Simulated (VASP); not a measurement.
VASP runs on NbAs (space group I4_1md) share one base input (PBE GGA, plane waves, VASP's PBE PAW potentials (set 64)) and change the settings named in each case.

File KPOINTS:
```
K-points
0
G
9 9 9
0 0 0
```

POSCAR:
```
NbAs
6.500350
 -0.2710955564   0.2710955564   0.9235878068
  0.2710955564  -0.2710955564   0.9235878068
  0.2710955564   0.2710955564  -0.9235878068
Nb As
2 2
Cartesian
 -0.0000000000   0.0000000000   1.3848645010
  0.2710955564  -0.0000000000   0.9230705976
  0.0000000000  -0.0000000000   0.3089955366
  0.0000000000   0.2710955564   0.7707894401
```

**INCAR**
```
ALGO = Normal
EDIFF = 1E-6
ENCUT = 300
GGA = PE
ISIF = 2
ISMEAR = 0
LASPH = .True.
LCHARG = .False.
LMAXMIX = 4
LREAL = .False.
LWAVE = .False.
NELM = 100
PREC = Accurate
SIGMA = 0.1
SYSTEM = NbAs
```

POTCAR, in this order: Nb_sv As (PBE.64 set). Program: vasp_std.

```
change                                                                                              E (eV/atom)  P (GPa)  largest force (eV/Å)  −TS (eV)
--------------------------------------------------------------------------------------------------  -----------  -------  --------------------  --------
base run                                                                                                -8.1098    -7.75                 0.013   -0.0051
EDIFF = 1E-09, ENCUT = 420, KPOINTS 13×13×13 Γ-centred mesh                                             -8.1115    -7.49                 0.013   -0.0033
ENCUT = 150, SIGMA = 0.5, KPOINTS 8×8×8 Γ-centred mesh shifted by (0.5, 0.5, 0.5)                       -6.7385  -202.61                 0.009   -0.1097
EDIFF = 1E-04, ENCUT = 240, SIGMA = 0.272, KPOINTS 2×2×2 Γ-centred mesh shifted by (0.5, 0.5, 0.5)      -7.9389   -11.67                 0.325   -0.1552
EDIFF = 1E-03, ENCUT = 150, SIGMA = 0.2, KPOINTS 4×4×4 Γ-centred mesh shifted by (0.5, 0.5, 0.5)        -6.7154  -202.54                 0.003   -0.0276
EDIFF = 1E-03, ENCUT = 210, KPOINTS 4×4×4 Γ-centred mesh shifted by (0.5, 0.5, 0.5)                     -8.0587   -33.10                 0.006   -0.0118
```
 Energies of different potentials or functionals have different zeros.

The structure comes from a computed database's NbAs entry; how it stands against other phases isn't given here. The cell was not relaxed at this level.
